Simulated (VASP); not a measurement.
These are LDA (Ceperley-Alder, Perdew-Zunger), VASP's LDA PAW potentials (set 64) (plane waves; VASP) values and carry that method's errors.

VASP input:

File POSCAR:
```
Si
1.0
  3.9050801881   0.0000000000   0.0000000000
  0.0000000000   3.8285099883   0.0000000000
  0.0000000000   0.0000000000   5.3338184476
Si
4
Cartesian
  0.0000000000   0.0000000000   0.0000000000
  1.9525400940   0.0000000000   1.3334546119
  1.9525400940   1.9142549941   2.6669092238
  0.0000000000   1.9142549941   4.0003638357
```

File KPOINTS:
```
Automatic mesh
0
Gamma
6 6 4
0 0 0
```

### INCAR
```
ALGO=Normal
EDIFF=1E-6
EDIFFG=-0.01
ENCUT=500
IBRION=2
ISIF=3
ISMEAR=0
LASPH=T
LATTICE_CONSTRAINTS=.FALSE. .FALSE. .TRUE.
LCHARG=F
LREAL=F
LWAVE=F
NELM=100
NSW=30
PREC=Accurate
SIGMA=0.05
SYSTEM=Si
```

POTCAR, in this order: Si (LDA.64 set). Program: vasp_std.

What VASP printed:

OUTCAR:
```
 ion  position               nearest neighbor table
   1  0.000  0.000  0.000-   4 2.33   4 2.33   2 2.36   2 2.36
   2  0.500  0.000  0.250-   3 2.33   3 2.33   1 2.36   1 2.36
   3  0.500  0.500  0.500-   2 2.33   2 2.33   4 2.36   4 2.36
   4  0.000  0.500  0.750-   1 2.33   1 2.33   3 2.36   3 2.36
  LATTYP: Found a simple orthorhombic cell.
 ALAT       =     3.8285099883
 B/A-ratio  =     1.0200000000
 C/A-ratio  =     1.3931838924
 Subroutine PRICEL returns following result:
  LATTYP: Found a body centered orthorhombic cell.
 ALAT       =     3.8285099883
 B/A-ratio  =     1.0200000000
 C/A-ratio  =     1.3931838924
 Subroutine GETGRP returns: Found  8 space group operations
The static configuration has the point symmetry C_2v.
 The point group associated with its full space group is D_2h.
The dynamic configuration has the point symmetry C_2v.
 Subroutine INISYM returns: Found  8 space group operations
 Subroutine IBZKPT returns following result:
 Found     48 irreducible k-points:

 Following reciprocal coordinates:
            Coordinates               Weight
  0.000000  0.000000  0.000000      1.000000
  0.166667  0.000000  0.000000      2.000000
  0.333333  0.000000  0.000000      2.000000
  0.500000  0.000000  0.000000      1.000000
  0.000000  0.166667  0.000000      2.000000
  0.166667  0.166667  0.000000      4.000000
  0.333333  0.166667  0.000000      4.000000
  0.500000  0.166667  0.000000      2.000000
  0.000000  0.333333  0.000000      2.000000
  0.166667  0.333333  0.000000      4.000000
  0.333333  0.333333  0.000000      4.000000
  0.500000  0.333333  0.000000      2.000000
  0.000000  0.500000  0.000000      1.000000
  0.166667  0.500000  0.000000      2.000000
  0.333333  0.500000  0.000000      2.000000
  0.500000  0.500000  0.000000      1.000000
  0.000000  0.000000  0.250000      2.000000
  0.166667  0.000000  0.250000      4.000000
  0.333333  0.000000  0.250000      4.000000
  0.500000  0.000000  0.250000      2.000000
  0.000000  0.166667  0.250000      4.000000
  0.166667  0.166667  0.250000      8.000000
  0.333333  0.166667  0.250000      8.000000
  0.500000  0.166667  0.250000      4.000000
  0.000000  0.333333  0.250000      4.000000
  0.166667  0.333333  0.250000      8.000000
  0.333333  0.333333  0.250000      8.000000
  0.500000  0.333333  0.250000      4.000000
  0.000000  0.500000  0.250000      2.000000
  0.166667  0.500000  0.250000      4.000000
  0.333333  0.500000  0.250000      4.000000
  0.500000  0.500000  0.250000      2.000000
  0.000000  0.000000  0.500000      1.000000
  0.166667  0.000000  0.500000      2.000000
  0.333333  0.000000  0.500000      2.000000
  0.500000  0.000000  0.500000      1.000000
  0.000000  0.166667  0.500000      2.000000
  0.166667  0.166667  0.500000      4.000000
  0.333333  0.166667  0.500000      4.000000
  0.500000  0.166667  0.500000      2.000000
   k-points           NKPTS =     48   k-points in BZ     NKDIM =     48   number of bands    NBANDS=     12
   number of dos      NEDOS =    301   number of ions     NIONS =      4
   total plane-waves  NPLWV =  31360
   dimension x,y,z NGX =    28 NGY =   28 NGZ =   40
   dimension x,y,z NGXF=    56 NGYF=   56 NGZF=   80
   ions per type =               4
   PREC   = accura    normal or accurate (medium, high low for compatibility)
   ISTART =      0    job   : 0-new  1-cont  2-samecut
   ICHARG =      2    charge: 1-file 2-atom 10-const
   ISPIN  =      1    spin polarized calculation?
   LNONCOLLINEAR =      F non collinear calculations
...
```

OSZICAR:
```
       N       E                     dE             d eps       ncg     rms          rms(c)
DAV:   1     0.284166431270E+02    0.28417E+02   -0.58991E+03  1152   0.103E+03
DAV:   2    -0.220029656317E+02   -0.50420E+02   -0.46836E+02  1576   0.141E+02
DAV:   3    -0.242906852326E+02   -0.22877E+01   -0.22557E+01  1488   0.291E+01
DAV:   4    -0.243330383550E+02   -0.42353E-01   -0.42282E-01  1440   0.494E+00
DAV:   5    -0.243341391841E+02   -0.11008E-02   -0.11005E-02  1460   0.673E-01    0.713E+00
DAV:   6    -0.239673703258E+02    0.36677E+00   -0.18826E-01  1304   0.237E+00    0.429E+00
DAV:   7    -0.238010753814E+02    0.16629E+00   -0.36146E-01  1296   0.330E+00    0.313E-01
DAV:   8    -0.238013288656E+02   -0.25348E-03   -0.22740E-02  1360   0.102E+00    0.977E-02
DAV:   9    -0.238012492614E+02    0.79604E-04   -0.82683E-04  1388   0.187E-01    0.817E-02
DAV:  10    -0.238012744153E+02   -0.25154E-04   -0.57550E-05  1392   0.535E-02    0.277E-02
DAV:  11    -0.238012738271E+02    0.58817E-06   -0.29870E-06  1256   0.128E-02
   1 F= -.23801274E+02 E0= -.23801273E+02  d E =-.238013E+02
       N       E                     dE             d eps       ncg     rms          rms(c)
DAV:   1    -0.238035167844E+02   -0.22424E-02   -0.88504E-02  1248   0.195E+00    0.138E-01
DAV:   2    -0.238039831180E+02   -0.46633E-03   -0.53067E-03  1408   0.504E-01    0.544E-02
DAV:   3    -0.238039474230E+02    0.35695E-04   -0.88401E-05  1356   0.786E-02    0.294E-02
DAV:   4    -0.238039319939E+02    0.15429E-04   -0.38158E-05  1304   0.400E-02    0.528E-03
DAV:   5    -0.238039319808E+02    0.13075E-07   -0.48794E-06  1264   0.168E-02
   2 F= -.23803932E+02 E0= -.23803931E+02  d E =-.265815E-02
       N       E                     dE             d eps       ncg     rms          rms(c)
DAV:   1    -0.238041262988E+02   -0.19430E-03   -0.40424E-03  1240   0.417E-01    0.284E-02
DAV:   2    -0.238041474713E+02   -0.21172E-04   -0.23977E-04  1392   0.108E-01    0.115E-02
DAV:   3    -0.238041457978E+02    0.16734E-05   -0.40610E-06  1292   0.168E-02    0.635E-03
DAV:   4    -0.238041450305E+02    0.76734E-06   -0.18023E-06   896   0.903E-03
   3 F= -.23804145E+02 E0= -.23804144E+02  d E =-.287120E-02
```

OUTCAR:
```
------------------------ aborting loop because EDIFF is reached ----------------------------------------
  FORCE on cell =-STRESS in cart. coord.  units (eV):
  Direction    XX          YY          ZZ          XY          YZ          ZX
  --------------------------------------------------------------------------------------
  Total       -1.6385731     -0.1727821      0.0244253      0.0000000      0.0000000      0.0000000
  in kB      -32.8705890     -3.4660954      0.4899843      0.0000000      0.0000000      0.0000000
  external PRESSURE =     -11.9489000 kB  Pullay stress =       0.0000000 kB
  volume of cell :       79.87
      direct lattice vectors                 reciprocal lattice vectors
     3.905080188  0.000000000  0.000000000     0.256076688  0.000000000  0.000000000
     0.000000000  3.828509988  0.000000000     0.000000000  0.261198222  0.000000000
     0.000000000  0.000000000  5.342065027     0.000000000  0.000000000  0.187193528
 POSITION                                       TOTAL-FORCE (eV/Angst)
 -----------------------------------------------------------------------------------
      0.00000      0.00000      0.00723        -0.000000      0.000000     -0.001525
      1.95254      0.00000      1.32828         0.000000      0.000000      0.001525
      1.95254      1.91425      2.67827        -0.000000     -0.000000     -0.001525
      0.00000      1.91425      3.99931         0.000000      0.000000      0.001525
 -----------------------------------------------------------------------------------
    total drift:                               -0.000000     -0.000000     -0.000000
  FREE ENERGIE OF THE ION-ELECTRON SYSTEM (eV)
  ---------------------------------------------------
  free  energy   TOTEN  =       -23.8041450305 eV

  energy  without entropy=      -23.8041425800  energy(sigma->0) =      -23.80414381

 reached required accuracy - stopping structural energy minimisation
```
(Selected blocks of OUTCAR.)

**CONTCAR**
```
Si
   1.00000000000000
     3.9050801880999999    0.0000000000000000    0.0000000000000000
     0.0000000000000000    3.8285099883000000    0.0000000000000000
     0.0000000000000000    0.0000000000000000    5.3420650273809196
  Si
     4
Direct
     0.0000000000000000    0.0000000000000000    0.0013542318375374
     0.5000000000000000    0.0000000000000000    0.2486457681624626
     0.5000000000000000    0.5000000000000000    0.5013542318375375
     0.0000000000000000    0.5000000000000000    0.7486457681624625
```

File OUTCAR:
```
 val. band max:        5.9035524517   @ k =   0.0000   0.0000   0.0000

 cond. band min:       6.1309233220   @ k =   0.0000   0.0000   0.0000


 Fermi energy:         6.0164028188

 k-point     1 :       0.0000    0.0000    0.0000
  band No.  band energies     occupation
      1      -6.1754      2.00000
      2      -1.9700      2.00000
      3      -1.8899      2.00000
      4       2.7003      2.00000
      5       2.9521      2.00000
      6       5.6654      2.00000
      7       5.8363      2.00000
      8       5.9036      1.99859
      9       6.1309      0.00120
     10       6.4218      0.00000
     11       8.2230      0.00000
     12       8.2487      0.00000

 k-point     2 :       0.1667    0.0000    0.0000
  band No.  band energies     occupation
      1      -5.9414      2.00000
      2      -2.1556      2.00000
      3      -1.6368      2.00000
      4       1.8130      2.00000
      5       3.1387      2.00000
      6       4.1165      2.00000
      7       4.9703      2.00000
      8       5.6972      2.00000
      9       6.6385      0.00000
     10       7.8815      0.00000
     11       8.7069      0.00000
     12       8.7493      0.00000

 k-point     3 :       0.3333    0.0000    0.0000
  band No.  band energies     occupation
      1      -5.2563      2.00000
      2      -2.9700      2.00000
      3      -0.8818      2.00000
      4       1.3843      2.00000
      5       2.0612      2.00000
      6       3.4073      2.00000
      7       3.6701      2.00000
      8       5.2122      2.00000
      9       7.2571      0.00000
     10       8.7801      0.00000
     11       9.4248      0.00000
     12       9.7566      0.00000

 k-point     4 :       0.5000    0.0000    0.0000
  band No.  band energies     occupation
      1      -4.1902      2.00000
      2      -4.1902      2.00000
      3       0.3615      2.00000
      4       0.3615      2.00000
      5       2.0786      2.00000
      6       2.0786      2.00000
...
```

The compound is Si in the diamond structure. This cell is a film held at an in-plane strain of +2 % and +0 %. Symmetry was kept, so distortions that lower it aren't found. The gap isn't direct, though both band edges are printed at Γ: this four-atom cell folds the X point along z of the two-atom primitive cell onto Γ, and the lowest conduction state there comes from X. The edges are also only the extremes on the k-mesh. Silicon's conduction band minimum lies near X, between mesh points, so the true gap can be smaller.
